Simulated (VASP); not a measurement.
A convergence study with VASP on MgH2 (rutile): one setting is varied, all else stays as given below, so the limit is that of these other settings. ε∞ is the independent-particle value.

```xyz
6
Lattice="4.5200 0.0000 0.0000 0.0000 4.5200 0.0000 0.0000 0.0000 3.0200" Properties=species:S:1:pos:R:3 pbc="T T T"
Mg     0.0000     0.0000     0.0000
Mg     2.2600     2.2600     1.5100
H      1.3741     1.3741     0.0000
H      3.6341     0.8859     1.5100
H      0.8859     3.6341     1.5100
H      3.1459     3.1459     0.0000
```

All values below come from PBE GGA, VASP's PBE PAW potentials (set 64) (plane waves; VASP). The tightest run used: 550 eV cut-off, 4×4×6 Γ-centred mesh, Gaussian smearing of 0.050 eV, potentials Mg H.

**Question.** The settings run are NBANDS = 5; NBANDS = 6; NBANDS = 8; NBANDS = 12; NBANDS = 20; NBANDS = 36; NBANDS = 68; NBANDS = 132. From which on does the mean ε∞ stay within 0.3  of the tightest run?

**Answer.** From NBANDS = 8 on: it is off by 0.27 there and by no more than 0.3 in any finer run, while NBANDS = 6 is off by 0.93.
```json
[
 {"setting": "NBANDS = 5", "mean ε∞": "2.26", "bands": "5", "difference judged ()": "1.75"},
 {"setting": "NBANDS = 6", "mean ε∞": "3.08", "bands": "6", "difference judged ()": "0.93"},
 {"setting": "NBANDS = 8", "mean ε∞": "3.74", "bands": "8", "difference judged ()": "0.27"},
 {"setting": "NBANDS = 12", "mean ε∞": "3.96", "bands": "12", "difference judged ()": "0.06"},
 {"setting": "NBANDS = 20", "mean ε∞": "4.00", "bands": "20", "difference judged ()": "0.01"},
 {"setting": "NBANDS = 36", "mean ε∞": "4.01", "bands": "36", "difference judged ()": "0.00"},
 {"setting": "NBANDS = 68", "mean ε∞": "4.01", "bands": "68", "difference judged ()": "0.00"},
 {"setting": "NBANDS = 132", "mean ε∞": "4.01", "bands": "132", "difference judged ()": "0.00"}
]
```

The compound is MgH2 in the rutile structure. The cell was not relaxed at this level.
